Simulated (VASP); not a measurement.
# ScGa (Fm-3m) in VASP: a series of runs

Runs on ScGa. Level: r2SCAN. Tasks: single point, relaxation of cell and atoms.

Everything below comes from runs of VASP 6.6.1. Logs are shortened: lines on timing, memory, paths and dates and some standing lists are left out, and cuts for length are marked.

## (1) The cell of the first run

Symmetry: Fm-3m, No. 225, cubic system. The conventional cell has a = 5.552 Å, b = 5.552 Å, c = 5.552 Å, α = 90.00°, β = 90.00°, γ = 90.00°. Within 3.7 Å of Ga (site symmetry m-3m) lie 6 Sc at 2.78 Å. Within 3.7 Å of Sc (site symmetry m-3m) lie 6 Ga at 2.78 Å.

## (2) Single point, r2SCAN

POSCAR

```
ScGa
1.0
    0.0000000000      2.7757976679      2.7757976679
    2.7757976679      0.0000000000      2.7757976679
    2.7757976679      2.7757976679      0.0000000000
Ga Sc
1 1
Direct
    0.5000000000      0.5000000000      0.5000000000
    0.0000000000      0.0000000000      0.0000000000
```

INCAR.step1

```
SYSTEM = ScGa
ALGO = Normal
EDIFF = 1E-5
ENCUT = 550
GGA = PE
GGA_COMPAT = .False.
ISMEAR = -5
LASPH = .True.
LCHARG = .False.
LREAL = .False.
LWAVE = .True.
NBANDS = 19
NELM = 120
PREC = Accurate
SIGMA = 0.1
```

INCAR.step2

```
SYSTEM = ScGa
ALGO = Normal
EDIFF = 1E-6
ENCUT = 550
GGA_COMPAT = .False.
ISIF = 2
ISMEAR = -5
ISTART = 1
LASPH = .True.
LCHARG = .False.
LMIXTAU = .True.
LREAL = .False.
LWAVE = .False.
METAGGA = R2SCAN
NBANDS = 19
NELM = 120
PREC = Accurate
SIGMA = 0.1
```

KPOINTS

```
k-points
0
Gamma
  6 6 6
  0 0 0
```

Potentials or basis: VASP PAW PBE potentials, release 64 (Ga_d, Sc_sv).

The run is started by

```sh
$ cat potpaw_PBE.64/Ga_d/POTCAR potpaw_PBE.64/Sc_sv/POTCAR > POTCAR
$ cp INCAR.step1 INCAR
$ mpirun -np 1 vasp_std > vasp.out
$ cp INCAR.step2 INCAR
$ mpirun -np 1 vasp_std > vasp.out
```

OUTCAR:

```text
SYSTEM = ScGa
   EDIFF = 1E-6
   ENCUT = 550
   ISIF = 2
   ISMEAR = -5
   ISTART = 1
   LASPH = .True.
   LREAL = .False.
   METAGGA = R2SCAN
   NELM = 120
   PREC = Accurate

 ion  position               nearest neighbor table
   1  0.500  0.500  0.500-   2 2.78   2 2.78   2 2.78   2 2.78   2 2.78   2 2.78
   2  0.000  0.000  0.000-   1 2.78   1 2.78   1 2.78   1 2.78   1 2.78   1 2.78

  LATTYP: Found a face centered cubic cell.
 ALAT       =     5.5515953358

  Lattice vectors:

 A1 = (   0.0000000000,   2.7757976679,   2.7757976679)
 A2 = (   2.7757976679,   0.0000000000,   2.7757976679)
 A3 = (   2.7757976679,   2.7757976679,   0.0000000000)

Analysis of symmetry for initial positions (statically):
=====================================================================
 Subroutine PRICEL returns:
 Original cell was already a primitive cell.

 Routine SETGRP: Setting up the symmetry group for a
 face centered cubic supercell.

 Subroutine GETGRP returns: Found 48 space group operations
 (whereof 48 operations were pure point group operations)
 out of a pool of 48 trial point group operations.

The static configuration has the point symmetry O_h .

Analysis of symmetry for dynamics (positions and initial velocities):
=====================================================================
 Subroutine PRICEL returns:
 Original cell was already a primitive cell.

 Routine SETGRP: Setting up the symmetry group for a
 face centered cubic supercell.

 Subroutine GETGRP returns: Found 48 space group operations
 (whereof 48 operations were pure point group operations)
 out of a pool of 48 trial point group operations.

The dynamic configuration has the point symmetry O_h .

 Subroutine INISYM returns: Found 48 space group operations
 (whereof 48 operations are pure point group operations),
 and found     1 'primitive' translations

----------------------------------------------------------------------------------------

                                     Primitive cell

  volume of cell :      42.7753

  direct lattice vectors                    reciprocal lattice vectors
     0.000000000  2.775797668  2.775797668    -0.180128403  0.180128403  0.180128403
     2.775797668  0.000000000  2.775797668     0.180128403 -0.180128403  0.180128403
     2.775797668  2.775797668  0.000000000     0.180128403  0.180128403 -0.180128403

  length of vectors
     3.925570708  3.925570708  3.925570708     0.311991545  0.311991545  0.311991545

  position of ions in fractional coordinates (direct lattice)
     0.500000000  0.500000000  0.500000000
     0.000000000  0.000000000  0.000000000

  ion indices of the primitive-cell ions
   primitive index   ion index
                 1           1
                 2           2

----------------------------------------------------------------------------------------

 KPOINTS: k-points

Automatic generation of k-mesh.
 Grid dimensions read from file:
 generate k-points for:    6    6    6

 Generating k-lattice:

  Cartesian coordinates                     Fractional coordinates (reciprocal lattice)
    -0.030021400  0.030021400  0.030021400     0.166666667  0.000000000  0.000000000
     0.030021400 -0.030021400  0.030021400     0.000000000  0.166666667  0.000000000
     0.030021400  0.030021400 -0.030021400     0.000000000  0.000000000  0.166666667

  Length of vectors
     0.051998591  0.051998591  0.051998591

  Shift w.r.t. Gamma in fractional coordinates (k-lattice)
     0.000000000  0.000000000  0.000000000

 TETIRR: Found     35 inequivalent tetrahedra from     1296

 Subroutine IBZKPT returns following result:
 ===========================================

 Found     16 irreducible k-points:

 Following reciprocal coordinates:
            Coordinates               Weight
  0.000000  0.000000  0.000000      1.000000
  0.166667  0.000000  0.000000      8.000000
  0.333333  0.000000  0.000000      8.000000
  0.500000  0.000000  0.000000      4.000000
  0.166667  0.166667  0.000000      6.000000
  0.333333  0.166667  0.000000     24.000000
[... 8 lines left out ...]
 -0.333333  0.333333  0.166667     24.000000
 -0.333333  0.500000  0.166667     12.000000
   k-points           NKPTS =     16   k-points in BZ     NKDIM =     16   number of bands    NBANDS=     19
   number of dos      NEDOS =    301   number of ions     NIONS =      2
   total plane-waves  NPLWV =  27000
   dimension x,y,z NGX =    30 NGY =   30 NGZ =   30
   dimension x,y,z NGXF=    60 NGYF=   60 NGZF=   60
   ions per type =               1   1
   NGX,Y,Z   is equivalent  to a cutoff of  12.70, 12.70, 12.70 a.u.
   NGXF,Y,Z  is equivalent  to a cutoff of  25.41, 25.41, 25.41 a.u.
 SYSTEM =  ScGa
   PREC   = accura    normal or accurate (medium, high low for compatibility)
   ISTART =      1    job   : 0-new  1-cont  2-samecut
   ICHARG =      0    charge: 1-file 2-atom 10-const
   ISPIN  =      1    spin polarized calculation?
   LNONCOLLINEAR =      F non collinear calculations
   LSORBIT =      F    spin-orbit coupling
   LASPH  =      T    aspherical Exc in radial PAW
   ENCUT  =  550.0 eV  40.42 Ry    6.36 a.u.   7.51  7.51  7.51*2*pi/ulx,y,z
   NELM   =    120;   NELMIN=  2; NELMDL=  0     # of ELM steps
   EDIFF  = 0.1E-05   stopping-criterion for ELM
   LREAL  =      F    real-space projection
   EDIFFG = 0.1E-04   stopping-criterion for IOM
   NSW    =      0    number of steps for IOM
   IBRION =     -1    ionic relax: 0-MD 1-quasi-New 2-CG
   NFREE  =      0    steps in history (QN), initial steepest desc. (CG)
   ISIF   =      2    stress and relaxation
   ISYM   =      2    0-nonsym 1-usesym 2-fastsym
   POTIM  = 0.5000    time-step for ionic-motion
   TEBEG  =    0.0;   TEEND  =   0.0 temperature during run
   PSTRESS=    0.0 pullay stress
   NELECT =      24.0000    total number of electrons
   NUPDOWN=      -1.0000    fix difference up-down
   EMIN   =  10.00;   EMAX   =-10.00  energy-range for DOS
   EFERMI =   0.00;   METHOD = LEGACY
   ISMEAR =    -5;   SIGMA  =   0.10  broadening in eV -4-tet -1-fermi 0-gaus
   EFERMI_NEDOS =   21; number of points for ismear=-14 and -15
   IALGO  =     38    algorithm
   IMIX   =      4    mixing-type and parameters
     AMIX     =   0.40;   BMIX     =  1.00
     AMIX_MAG =   1.60;   BMIX_MAG =  1.00
  volume/ion in A,a.u.               =      21.39       144.33
  Fermi-wavevector in a.u.,A,eV,Ry     =   1.350250  2.551602 24.805794  1.823174
  Thomas-Fermi vector in A             =   2.477770
   LORBIT       =      0    0 simple, 1 ext, 2 COOP (PROOUT), +10 PAW based schemes
   METAGGA = R2SCAN    functional components
   LHFCALC =     F    Hartree Fock is set to
   AEXX    =    0.0000 exact exchange contribution
   IVDW    =     0    specifies the selected vdW correction
   LEPSILON=     F    determine dielectric tensor
   LRPA    =     F    only Hartree local field effects (RPA)
 non-spin polarized calculation
 Fermi weights with tetrahedron method with Bloechl corrections
  energy-cutoff  :      550.00
  volume of cell :       42.78
 maximum number of plane-waves:      1272
   NGX = 15   NGY = 15   NGZ = 15

 number of electron      24.0000015 magnetization

 Free energy of the ion-electron system (eV)
  ---------------------------------------------------
  ext. energy  EPLUGINS =         0.00000000
  ---------------------------------------------------
  free energy    TOTEN  =       -23.29415784 eV

  energy without entropy =      -23.29415784  energy(sigma->0) =      -23.29415784

 E-fermi :   4.1696     XC(G=0): -11.2743

 val. band max:        4.1988554598   @ k =   0.5000   0.5000   0.0000
 cond. band min:       4.1297881800   @ k =  -0.3333   0.1667   0.0000
 fundamental gap:     -0.0690672798
 Fermi energy:         4.1696259198

 k-point     1 :       0.0000    0.0000    0.0000
  band No.  band energies     occupation
      1     -47.3662      2.00000
      2     -25.0085      2.00000
      3     -25.0085      2.00000
      4     -25.0084      2.00000
      5     -10.7647      2.00000
      6     -10.7647      2.00000
[... 11 lines left out ...]
     18       8.7155      0.00000
     19      13.5460      0.00000

 k-point     2 :       0.1667    0.0000    0.0000
  band No.  band energies     occupation
      1     -47.3646      2.00000
      2     -25.0280      2.00000
      3     -25.0115      2.00000
      4     -25.0115      2.00000
      5     -10.7566      2.00000
      6     -10.7566      2.00000
[... 11 lines left out ...]
     18       9.8321      0.00000
     19      13.1048      0.00000

 k-point     3 :       0.3333    0.0000    0.0000
  band No.  band energies     occupation
      1     -47.3616      2.00000
      2     -25.0666      2.00000
      3     -25.0176      2.00000
      4     -25.0175      2.00000
      5     -10.7416      2.00000
      6     -10.7416      2.00000
[... 11 lines left out ...]
     18      11.4066      0.00000
     19      11.4066      0.00000

 k-point     4 :       0.5000    0.0000    0.0000
  band No.  band energies     occupation
      1     -47.3601      2.00000
      2     -25.0857      2.00000
      3     -25.0205      2.00000
      4     -25.0205      2.00000
      5     -10.7348      2.00000
      6     -10.7348      2.00000
[... 11 lines left out ...]
     18      12.4250      0.00000
     19      12.4250      0.00000

 k-point     5 :       0.1667    0.1667    0.0000
  band No.  band energies     occupation
      1     -47.3641      2.00000
      2     -25.0280      2.00000
      3     -25.0153      2.00000
      4     -25.0153      2.00000
      5     -10.7600      2.00000
      6     -10.7519      2.00000
[... 11 lines left out ...]
     18       9.3662      0.00000
     19      13.5511      0.00000
[... 158 lines left out ...]
      2     -25.0761      2.00000
      3     -25.0357      2.00000
      4     -25.0357      2.00000
      5     -10.7649      2.00000
      6     -10.7459      2.00000
[... 11 lines left out ...]
     18       8.3796      0.00000
     19      10.8521      0.00000

 k-point    14 :       0.5000    0.3333    0.1667
  band No.  band energies     occupation
      1     -47.3596      2.00000
      2     -25.0650      2.00000
      3     -25.0383      2.00000
      4     -25.0265      2.00000
      5     -10.7517      2.00000
      6     -10.7372      2.00000
[... 11 lines left out ...]
     18       9.8950      0.00000
     19      13.4568      0.00000

 k-point    15 :      -0.3333    0.3333    0.1667
  band No.  band energies     occupation
      1     -47.3586      2.00000
      2     -25.0667      2.00000
      3     -25.0471      2.00000
      4     -25.0310      2.00000
      5     -10.7535      2.00000
      6     -10.7330      2.00000
[... 11 lines left out ...]
     18       8.9713      0.00000
     19      13.3343      0.00000

 k-point    16 :      -0.3333    0.5000    0.1667
  band No.  band energies     occupation
      1     -47.3581      2.00000
      2     -25.0661      2.00000
      3     -25.0458      2.00000
      4     -25.0381      2.00000
      5     -10.7607      2.00000
      6     -10.7366      2.00000
[... 11 lines left out ...]
     18       8.4431      0.00000
     19      13.1980      0.00000

------------------------ aborting loop because EDIFF is reached ----------------------------------------

  FORCE on cell =-STRESS in cart. coord.  units (eV):
  Direction    XX          YY          ZZ          XY          YZ          ZX
  --------------------------------------------------------------------------------------
  -------------------------------------------------------------------------------------
  Total        0.0749310      0.0749310      0.0749310      0.0000000      0.0000000     -0.0000000
  in kB        2.8065889      2.8065889      2.8065889      0.0000000      0.0000000     -0.0000000
  external PRESSURE =       2.8065889 kB  Pullay stress =       0.0000000 kB

 VOLUME and BASIS-vectors are now :
 -----------------------------------------------------------------------------
  energy-cutoff  :      550.00
  volume of cell :       42.78
      direct lattice vectors                 reciprocal lattice vectors
     0.000000000  2.775797668  2.775797668    -0.180128403  0.180128403  0.180128403
     2.775797668  0.000000000  2.775797668     0.180128403 -0.180128403  0.180128403
     2.775797668  2.775797668  0.000000000     0.180128403  0.180128403 -0.180128403

 POSITION                                       TOTAL-FORCE (eV/Angst)
 -----------------------------------------------------------------------------------
      2.77580      2.77580      2.77580         0.000000     -0.000000     -0.000000
      0.00000      0.00000      0.00000        -0.000000      0.000000      0.000000
 -----------------------------------------------------------------------------------
    total drift:                                0.000000      0.000000      0.000000

  FREE ENERGIE OF THE ION-ELECTRON SYSTEM (eV)
  ---------------------------------------------------
  free  energy   TOTEN  =       -23.2941578435 eV

  energy  without entropy=      -23.2941578435  energy(sigma->0) =      -23.29415784
```

Run time: 63 s. Hardware: 1 thread of Intel Xeon 8481C, shared host; peak memory 0.18 GiB.

What came out:

- Free energy: -23.2942 eV
- Pressure: 0.3 GPa
- Band gap on the k mesh: zero (bands 12 and 13 overlap by 1.79 eV)

Levels at points of the mesh, in eV from the Fermi level:
| k point | band 9 | band 10 | band 11 | band 12 | band 13 | band 14 | band 15 | band 16 |
| --- | --- | --- | --- | --- | --- | --- | --- | --- |
| (0.00, 0.00, 0.00) | -14.89 | -8.70 | 1.57 | 1.57 | 1.57 | 2.07 | 2.07 | 4.55 |
| (0.50, 0.00, 0.00) | -14.86 | -5.87 | -3.61 | -0.21 | -0.21 | 2.92 | 2.92 | 3.55 |
| (0.50, 0.50, 0.00) | -14.84 | -5.91 | -2.31 | 0.03 | 1.52 | 1.52 | 2.66 | 3.29 |

Caveat: the PAW data sets were made with another functional, which shifts forces and pressure a little; tetrahedron occupations give inexact forces and stress in metals.

## (3) Relaxation of cell and atoms, r2SCAN

This run uses another cell than the first one, of 19.67 Å³/atom.

POSCAR

```
ScGa
1.0
    0.0000000000      2.6992800000      2.6992800000
    2.6992800000      0.0000000000      2.6992800000
    2.6992800000      2.6992800000      0.0000000000
Ga Sc
1 1
Direct
    0.5000000000      0.5000000000      0.5000000000
    0.0000000000      0.0000000000      0.0000000000
```

INCAR.step1

```
SYSTEM = ScGa
PREC = Accurate ; ENCUT = 550
ISMEAR = -1 ; SIGMA = 0.1
LREAL = .FALSE. ; LASPH = .TRUE.
NELM = 120 ; GGA = PE
ALGO = Normal ; EDIFF = 1E-5
LWAVE = .TRUE. ; LCHARG = .FALSE.
GGA_COMPAT = .FALSE. ; IBRION = 2
ISIF = 3 ; EDIFFG = -0.005
NELMIN = 4 ; NSW = 100
```

INCAR.step2

```
SYSTEM = ScGa
PREC = Accurate ; ENCUT = 550
EDIFF = 1E-7 ; ISMEAR = -1
SIGMA = 0.1 ; LREAL = .FALSE.
LASPH = .TRUE. ; NELM = 120
ALGO = Normal ; ISIF = 3
LWAVE = .FALSE. ; LCHARG = .FALSE.
METAGGA = R2SCAN ; LMIXTAU = .TRUE.
IBRION = 2 ; NSW = 60
EDIFFG = -0.01 ; ISTART = 1
GGA_COMPAT = .FALSE. ; NELMIN = 4
```

KPOINTS

```
regular mesh
0
G
  6 6 6
  0 0 0
```

Potentials or basis: VASP PAW PBE potentials, release 64 (Ga_d, Sc_sv).

The run is started by

```sh
$ cat potpaw_PBE.64/Ga_d/POTCAR potpaw_PBE.64/Sc_sv/POTCAR > POTCAR
$ cp INCAR.step1 INCAR
$ mpirun -np 1 vasp_std > vasp.out
$ cp INCAR.step2 INCAR
$ mpirun -np 1 vasp_std > vasp.out
```

Wall time 2.3 min (1 thread of Intel Xeon 8481C, shared host); peak memory 0.19 GiB.

It converged, with:

```yaml
Free_energy: -23.3411 eV
Relaxed_volume: 21.62 Å³/atom
Relaxed_cell: a = 3.940 Å, b = 3.940 Å, c = 3.940 Å, α = 60.00°, β = 60.00°, γ = 60.00°
Space_group_after_relaxing_to_0.1_Å: Fm-3m (No. 225)
Energy_gained_by_relaxing: 42.6 meV/atom
Ionic_steps: 3
Pressure_after_relaxing: 0.0 GPa
Band_gap_on_the_k_mesh: zero (bands 12 and 13 overlap by 1.79 eV)
```

The path:
```csv
step,energy change (eV),largest force (eV/Å),pressure (GPa),volume (Å³)
1,0.0000,0.0000,7.51,39.33
2,-0.0742,0.0000,-2.18,44.82
3,-0.0852,0.0000,0.04,43.25
```

Final structure:
```xyz
2
Lattice="0.0000 2.7859 2.7859 2.7859 0.0000 2.7859 2.7859 2.7859 0.0000" Properties=species:S:1:pos:R:3 pbc="T T T"
Ga    2.7859    2.7859    2.7859
Sc    0.0000    0.0000    0.0000
```

Levels at points of the mesh, in eV from the Fermi level:
| k point | band 10 | band 11 | band 12 | band 13 | band 14 | band 15 |
| --- | --- | --- | --- | --- | --- | --- |
| (0.00, 0.00, 0.00) | -8.64 | 1.59 | 1.59 | 1.59 | 2.05 | 2.05 |
| (0.50, 0.00, 0.00) | -5.84 | -3.56 | -0.20 | -0.20 | 2.90 | 2.90 |
| (0.50, 0.50, 0.00) | -5.87 | -2.28 | 0.07 | 1.52 | 1.52 | 2.62 |

Caveat: the PAW data sets were made with another functional, which shifts forces and pressure a little.

The gap in the log of VASP goes by the Fermi energy; the results here count the filled bands.